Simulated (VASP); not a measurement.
Method: r2SCAN meta-GGA, VASP's PBE PAW potentials (set 64) (plane waves; VASP).

A VASP calculation is set up with these files.

INCAR:
```
! general
SYSTEM  = TlBr
PREC    = Accurate
ENCUT   = 520   ! plane-wave cut-off (eV)
LREAL   = .False.   ! projection in real space or not
LASPH   = .True.   ! aspherical one-centre terms

! electronic loop
EDIFF   = 1E-7
NELM    = 100
ALGO    = Normal
LMAXMIX = 4   ! l cut-off of mixed one-centre charges
LMIXTAU = .True.

! smearing
ISMEAR  = 0   ! Gaussian
SIGMA   = 0.05   ! width (eV)

! functional
METAGGA = R2SCAN

! ions
ISIF    = 2   ! forces and stress, cell fixed

! output
LWAVE   = .False.
LCHARG  = .False.
```

### POSCAR
```
TlBr
1
    4.0351355464     0.0000000000     0.0000000000
    0.0000000000     4.0351355464     0.0000000000
    0.0000000000     0.0000000000     4.0351355464
Tl Br
1 1
Direct
  0.0000000000   0.0000000000   0.0000000000
  0.5000000000   0.5000000000   0.5000000000
```

KPOINTS:
```
Automatic mesh
0
Gamma
7 7 7
0 0 0
```

POTCAR, in this order: Tl_d Br (PBE.64 set). Program: vasp_std.

Output of the run:

### OSZICAR
```
       N       E                     dE             d eps       ncg     rms          rms(c)
DAV:   1     0.374752620059E+02    0.37475E+02   -0.10001E+04   560   0.127E+03
DAV:   2    -0.690441152670E+02   -0.10652E+03   -0.10389E+03   710   0.257E+02
DAV:   3    -0.736457984334E+02   -0.46017E+01   -0.45933E+01   620   0.479E+01
DAV:   4    -0.736742680759E+02   -0.28470E-01   -0.28468E-01   662   0.457E+00
DAV:   5    -0.736745673516E+02   -0.29928E-03   -0.29928E-03   632   0.448E-01    0.232E+00
DAV:   6    -0.687288001563E+02    0.49458E+01   -0.20944E+00   572   0.141E+01    0.294E+00
DAV:   7    -0.682923504734E+02    0.43645E+00   -0.27733E-01   566   0.550E+00    0.140E+00
DAV:   8    -0.682707951772E+02    0.21555E-01   -0.41242E-01   584   0.508E+00    0.498E-01
DAV:   9    -0.683607503231E+02   -0.89955E-01   -0.13446E-01   560   0.325E+00    0.374E-01
DAV:  10    -0.683690895845E+02   -0.83393E-02   -0.80817E-03   596   0.790E-01    0.227E-01
DAV:  11    -0.683695751925E+02   -0.48561E-03   -0.22167E-02   578   0.144E+00    0.820E-02
DAV:  12    -0.683742743064E+02   -0.46991E-02   -0.10480E-03   578   0.265E-01    0.809E-02
DAV:  13    -0.683744649153E+02   -0.19061E-03   -0.16598E-03   578   0.474E-01    0.445E-02
DAV:  14    -0.683776933283E+02   -0.32284E-02   -0.15906E-03   572   0.419E-01    0.346E-02
DAV:  15    -0.683777068926E+02   -0.13564E-04   -0.55514E-05   596   0.799E-02    0.350E-02
DAV:  16    -0.683777105606E+02   -0.36680E-05   -0.22099E-06   626   0.158E-02    0.304E-02
DAV:  17    -0.683777073140E+02    0.32467E-05   -0.33106E-06   584   0.207E-02    0.171E-02
DAV:  18    -0.683777205468E+02   -0.13233E-04   -0.76533E-06   566   0.332E-02    0.852E-03
DAV:  19    -0.683777221231E+02   -0.15762E-05   -0.13121E-06   572   0.150E-02    0.681E-03
DAV:  20    -0.683777225071E+02   -0.38402E-06   -0.68203E-07   584   0.691E-03    0.165E-03
DAV:  21    -0.683777223599E+02    0.14718E-06   -0.71850E-08   442   0.299E-03    0.524E-04
DAV:  22    -0.683777225291E+02   -0.16922E-06   -0.83340E-08   418   0.311E-03    0.259E-04
DAV:  23    -0.683777225518E+02   -0.22640E-07   -0.14384E-08   298   0.149E-03
   1 F= -.68377723E+02 E0= -.68377723E+02  d E =-.561845E-16
```

OUTCAR:
```
------------------------ aborting loop because EDIFF is reached ----------------------------------------
  FORCE on cell =-STRESS in cart. coord.  units (eV):
  Direction    XX          YY          ZZ          XY          YZ          ZX
  --------------------------------------------------------------------------------------
  Total       -0.2832686     -0.2832686     -0.2832686     -0.0000000      0.0000000     -0.0000000
  in kB       -6.9077193     -6.9077193     -6.9077193     -0.0000000      0.0000000     -0.0000000
  external PRESSURE =      -6.9077193 kB  Pullay stress =       0.0000000 kB
  volume of cell :       65.70
      direct lattice vectors                 reciprocal lattice vectors
     4.035135546  0.000000000  0.000000000     0.247823150  0.000000000  0.000000000
     0.000000000  4.035135546  0.000000000     0.000000000  0.247823150  0.000000000
     0.000000000  0.000000000  4.035135546     0.000000000  0.000000000  0.247823150
 POSITION                                       TOTAL-FORCE (eV/Angst)
 -----------------------------------------------------------------------------------
      0.00000      0.00000      0.00000         0.000000      0.000000      0.000000
      2.01757      2.01757      2.01757         0.000000      0.000000      0.000000
 -----------------------------------------------------------------------------------
    total drift:                               -0.000000     -0.000000     -0.000000
  FREE ENERGIE OF THE ION-ELECTRON SYSTEM (eV)
  ---------------------------------------------------
  free  energy   TOTEN  =       -68.3777225518 eV

  energy  without entropy=      -68.3777225518  energy(sigma->0) =      -68.37772255
```
(Selected blocks of OUTCAR.)

The compound is TlBr in the CsCl type structure. This cell is one point of a volume scan, at 1.03 of the reference volume.
